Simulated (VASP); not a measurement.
# ZnCr (P4/mmm) in VASP: core levels with PBE+U

Aim: the core levels of ZnCr with PBE+U.

Program: VASP 6.6.1. These are calculated values, not measurements. Logs are shortened: lines on timing, memory, paths and dates and some standing lists are left out, and cuts for length are marked.

## (1) The crystal as given

Symmetry: P4/mmm, No. 123, tetragonal system. The conventional cell has a = 2.741 Å, b = 2.741 Å, c = 3.732 Å, α = 90.00°, β = 90.00°, γ = 90.00°. Zn (site symmetry 4/mmm) is surrounded by 8 Cr at 2.69 Å and 4 Zn at 2.74 Å. Around Cr (site symmetry 4/mmm) lie 8 Zn at 2.69 Å and 4 Cr at 2.74 Å.

The cell was built by a generator and needn't be a form met in nature.

## (2) Core levels, PBE+U, collinear spin, ferromagnetic start

INCAR reads:

```
PREC = Accurate ; ENCUT = 520
EDIFF = 1E-6 ; ISMEAR = -1
SIGMA = 0.1 ; LREAL = False
LASPH = True ; NELM = 150
ALGO = Normal ; ISIF = 2
LWAVE = False ; LCHARG = False
ISPIN = 2 ; MAGMOM = 0 3
LORBIT = 11 ; LMAXMIX = 4
LDAU = True ; LDAUTYPE = 2
LDAUL = -1 2 ; LDAUU = 0 4
LDAUJ = 0 0 ; LDAUPRINT = 1
GGA = PE ; ICORELEVEL = 1
```

KPOINTS reads:

```
regular mesh
0
Gamma
  10 10 7
```

POSCAR reads:

```
ZnCr
1.0
    2.7412090700      0.0000000000      0.0000000000
    0.0000000000      2.7412090700      0.0000000000
    0.0000000000      0.0000000000      3.7323867400
Zn Cr
1 1
Direct
    0.5000000000      0.5000000000      0.5000000000
    0.0000000000      0.0000000000      0.0000000000
```

Potentials or basis: VASP PAW PBE potentials, release 54 (Zn, Cr_pv).

Command:

```sh
cat potpaw_PBE.54/Zn/POTCAR potpaw_PBE.54/Cr_pv/POTCAR > POTCAR
mpirun -np 1 vasp_std > vasp.out
```

OUTCAR:

```text
PREC = Accurate
   ENCUT = 520
   EDIFF = 1E-6
   ISMEAR = -1
   LREAL = False
   LASPH = True
   NELM = 150
   ISIF = 2
   ISPIN = 2
   LORBIT = 11
   GGA = PE

 ion  position               nearest neighbor table
   1  0.500  0.500  0.500-   2 2.69   2 2.69   2 2.69   2 2.69   2 2.69   2 2.69   2 2.69   2 2.69

   2  0.000  0.000  0.000-   1 2.69   1 2.69   1 2.69   1 2.69   1 2.69   1 2.69   1 2.69   1 2.69

  LATTYP: Found a simple tetragonal cell.
 ALAT       =     2.7412090700
 C/A-ratio  =     1.3615841203

  Lattice vectors:

 A1 = (   2.7412090700,   0.0000000000,   0.0000000000)
 A2 = (   0.0000000000,   2.7412090700,   0.0000000000)
 A3 = (   0.0000000000,   0.0000000000,   3.7323867400)

Analysis of symmetry for initial positions (statically):
=====================================================================
 Subroutine PRICEL returns:
 Original cell was already a primitive cell.

 Routine SETGRP: Setting up the symmetry group for a
 simple tetragonal supercell.

 Subroutine GETGRP returns: Found 16 space group operations
 (whereof 16 operations were pure point group operations)
 out of a pool of 16 trial point group operations.

The static configuration has the point symmetry D_4h.

Analysis of symmetry for dynamics (positions and initial velocities):
=====================================================================
 Subroutine PRICEL returns:
 Original cell was already a primitive cell.

 Routine SETGRP: Setting up the symmetry group for a
 simple tetragonal supercell.

 Subroutine GETGRP returns: Found 16 space group operations
 (whereof 16 operations were pure point group operations)
 out of a pool of 16 trial point group operations.

The dynamic configuration has the point symmetry D_4h.

Analysis of structural, dynamic, and magnetic symmetry:
=====================================================================
 Subroutine PRICEL returns:
 Original cell was already a primitive cell.

 Routine SETGRP: Setting up the symmetry group for a
 simple tetragonal supercell.

 Subroutine GETGRP returns: Found 16 space group operations
 (whereof 16 operations were pure point group operations)
 out of a pool of 16 trial point group operations.

The overall configuration has the point symmetry D_4h.

 Subroutine INISYM returns: Found 16 space group operations
 (whereof 16 operations are pure point group operations),
 and found     1 'primitive' translations

----------------------------------------------------------------------------------------

[... 165 lines left out ...]

 number of electron      23.9999980 magnetization       4.1007086

 Free energy of the ion-electron system (eV)
  ---------------------------------------------------
  ext. energy  EPLUGINS =         0.00000000
  ---------------------------------------------------
  free energy    TOTEN  =        -7.46700781 eV

  energy without entropy =       -7.44205643  energy(sigma->0) =       -7.45453212

 the core state eigenenergies are
   1-  1s  -9515.8389  2s  -1149.4425  2p   -995.0940  3s   -120.2167  3p    -74.3629

   2-  1s  -5870.2891  2s   -657.3174  2p   -550.8143  3s    -64.0206

 E-fermi :   6.1093     XC(G=0): -12.1233

 val. band max:        6.0676431929   @ k =   0.5000   0.5000   0.2857
 cond. band min:       6.1302508600   @ k =   0.4000   0.2000   0.2857
 fundamental gap:      0.0626076671
 Fermi energy:         6.1092710283

 spin component 1

 k-point     1 :       0.0000    0.0000    0.0000
  band No.  band energies     occupation
      1     -37.3635      1.00000
      2     -37.2397      1.00000
      3     -37.2397      1.00000
      4      -3.4698      1.00000
      5      -1.7433      1.00000
      6      -1.6975      1.00000
[... 265 lines left out ...]
 k-point    14 :       0.4000    0.2000    0.0000
  band No.  band energies     occupation
      1     -37.4530      1.00000
      2     -37.3314      1.00000
      3     -37.3040      1.00000
      4      -1.4370      1.00000
      5      -1.4303      1.00000
      6      -1.3201      1.00000
      7      -1.1861      1.00000
      8      -1.1819      1.00000
      9       0.7598      1.00000
     10       3.0379      1.00000
     11       3.2657      1.00000

 Fermi energy:         6.1092710283

 spin component 2

 k-point     1 :       0.0000    0.0000    0.0000
  band No.  band energies     occupation
      1     -33.5750      1.00000
      2     -33.4433      1.00000
      3     -33.4433      1.00000
      4      -3.0005      1.00000
      5      -1.7039      1.00000
      6      -1.5357      1.00000
[... 481 lines left out ...]
      5      -1.4805      1.00000
      6      -1.3711      1.00000
[... 10 lines left out ...]
     17      16.9179      0.00000
     18      18.0731      0.00000

 [... further k-points ...]

------------------------ aborting loop because EDIFF is reached ----------------------------------------

  FORCE on cell =-STRESS in cart. coord.  units (eV):
  Direction    XX          YY          ZZ          XY          YZ          ZX
  --------------------------------------------------------------------------------------
  -------------------------------------------------------------------------------------
  Total        3.5588780      3.5588780      2.2465183      0.0000000      0.0000000      0.0000000
  in kB      203.3071814    203.3071814    128.3363187      0.0000000      0.0000000      0.0000000
  external PRESSURE =     178.3168938 kB  Pullay stress =       0.0000000 kB

 VOLUME and BASIS-vectors are now :
 -----------------------------------------------------------------------------
  energy-cutoff  :      520.00
  volume of cell :       28.05
      direct lattice vectors                 reciprocal lattice vectors
     2.741209070  0.000000000  0.000000000     0.364802529  0.000000000  0.000000000
     0.000000000  2.741209070  0.000000000     0.000000000  0.364802529  0.000000000
     0.000000000  0.000000000  3.732386740     0.000000000  0.000000000  0.267925076

 POSITION                                       TOTAL-FORCE (eV/Angst)
 -----------------------------------------------------------------------------------
      1.37060      1.37060      1.86619         0.000000      0.000000      0.000000
      0.00000      0.00000      0.00000         0.000000      0.000000      0.000000
 -----------------------------------------------------------------------------------
    total drift:                               -0.000000      0.000000      0.000000

  FREE ENERGIE OF THE ION-ELECTRON SYSTEM (eV)
  ---------------------------------------------------
  free  energy   TOTEN  =        -7.4670078099 eV

  energy  without entropy=       -7.4420564267  energy(sigma->0) =       -7.45453212

 total charge

# of ion       s       p       d       tot
------------------------------------------
    1        0.658   0.539   9.714  10.912
    2        0.294   6.237   4.221  10.753
--------------------------------------------------
tot          0.952   6.777  13.936  21.665

 magnetization (x)

# of ion       s       p       d       tot
------------------------------------------
    1       -0.069  -0.023   0.046  -0.046
    2        0.036   0.046   3.827   3.909
--------------------------------------------------
tot         -0.032   0.023   3.873   3.863
```

OSZICAR:

```text
N       E                     dE             d eps       ncg     rms          rms(c)
DAV:   1     0.170185112487E+03    0.17019E+03   -0.12740E+04  6120   0.181E+03
DAV:   2    -0.723092385384E+00   -0.17091E+03   -0.16754E+03  6060   0.379E+02
DAV:   3    -0.687356509165E+01   -0.61505E+01   -0.60646E+01  6750   0.848E+01
DAV:   4    -0.694096717967E+01   -0.67402E-01   -0.67311E-01  7442   0.834E+00
DAV:   5    -0.694220082651E+01   -0.12336E-02   -0.12237E-02  7180   0.956E-01    0.102E+01
DAV:   6    -0.765233920896E+01   -0.71014E+00   -0.17040E+01  6468   0.341E+01    0.137E+01
DAV:   7    -0.748067170370E+01    0.17167E+00   -0.27127E+00  6638   0.195E+01    0.463E+00
DAV:   8    -0.746320768830E+01    0.17464E-01   -0.74894E-01  6568   0.758E+00    0.186E+00
DAV:   9    -0.746750612135E+01   -0.42984E-02   -0.90521E-02  6626   0.224E+00    0.105E+00
DAV:  10    -0.746665018087E+01    0.85594E-03   -0.14881E-02  6514   0.110E+00    0.366E-01
DAV:  11    -0.746695729807E+01   -0.30712E-03   -0.67978E-03  6760   0.651E-01    0.898E-02
DAV:  12    -0.746698161593E+01   -0.24318E-04   -0.23804E-04  6694   0.178E-01    0.312E-02
DAV:  13    -0.746700072667E+01   -0.19111E-04   -0.31977E-05  7768   0.428E-02    0.181E-02
DAV:  14    -0.746700750942E+01   -0.67828E-05   -0.13273E-05  5778   0.273E-02    0.634E-03
DAV:  15    -0.746700780993E+01   -0.30050E-06   -0.11944E-06  4438   0.864E-03
   1 F= -.74670078E+01 E0= -.74545321E+01  d E =-.249514E-01  mag=     4.1006
```

Wall time 28 s (1 thread of Intel Xeon 6975P-C (Granite Rapids), shared host); peak memory 0.19 GiB.

Results:

```
Free energy                                           : -7.4670 eV
Pressure                                              : 17.8 GPa
Band gap on the k mesh                                : none (metal or under the smearing width)
Net moment                                            : 4.10 μB per cell
Site moments                                          : Zn -0.05; Cr +3.91 μB
Valence electrons inside the program's atomic spheres : Zn 10.91; Cr 10.75
```

Stress tensor (GPa, compression positive):
```
20.33  0.00  0.00
 0.00 20.33  0.00
 0.00  0.00 12.83
```

Levels at points of the mesh, in eV from the Fermi level:
Spin up:
| k point | band 10 | band 11 | band 12 | band 13 | band 14 | band 15 | band 16 | band 17 | band 18 |
| --- | --- | --- | --- | --- | --- | --- | --- | --- | --- |
| (0.00, 0.00, 0.00) | -3.23 | -3.23 | -1.08 | -1.08 | -0.92 | 0.83 | 6.65 | 6.78 | 9.90 |
| (0.50, 0.00, 0.00) | -3.87 | -3.42 | -2.99 | -1.99 | -1.06 | 1.18 | 6.77 | 8.06 | 8.24 |
| (0.50, 0.50, 0.00) | -2.06 | -2.06 | -1.66 | 0.05 | 0.05 | 0.43 | 4.54 | 6.28 | 6.77 |
Spin down:
| k point | band 8 | band 9 | band 10 | band 11 | band 12 | band 13 |
| --- | --- | --- | --- | --- | --- | --- |
| (0.00, 0.00, 0.00) | -7.07 | -6.88 | 1.27 | 1.45 | 2.42 | 5.29 |
| (0.50, 0.00, 0.00) | -7.01 | -3.64 | -3.60 | 1.01 | 2.66 | 4.39 |
| (0.50, 0.50, 0.00) | -6.62 | -1.19 | 0.54 | 0.54 | 3.04 | 3.50 |

Eigenvalues of the final occupation matrices:
```
    site  spin  trace               eigenvalues
site 2 d     1   4.04  0.73 0.81 0.81 0.82 0.88
site 2 d     2   0.20  0.01 0.03 0.05 0.05 0.06
```

Core levels (eV, on the scale of the bands):
| atom | levels |
| --- | --- |
| 1 Zn | 1s -9515.8, 2s -1149.4, 2p -995.1, 3s -120.2, 3p -74.4 |
| 2 Cr | 1s -5870.3, 2s -657.3, 2p -550.8, 3s -64.0 |

Caveat: the U is typed as a test and isn't derived for this compound. The state reached can hang on the start; a lower one may exist.

## (3) The reference run

An earlier run on the cell as given: functional PBE; potentials or basis VASP PAW PBE potentials, release 64 (Zn, Cr_pv); cutoff 520 eV; k mesh 10 × 10 × 7; occupations fermi-dirac, width 0.05 eV; collinear spin, ferromagnetic start; starting moments [0.0, 3.0] μB.

* Pressure: -8.6 GPa
* Band gap on the k mesh: none (metal or under the smearing width)
* Net moment: 1.34 μB per cell
* Site moments: Zn -0.04; Cr +1.35 μB
* Valence electrons inside the program's atomic spheres: Zn 10.89; Cr 10.65
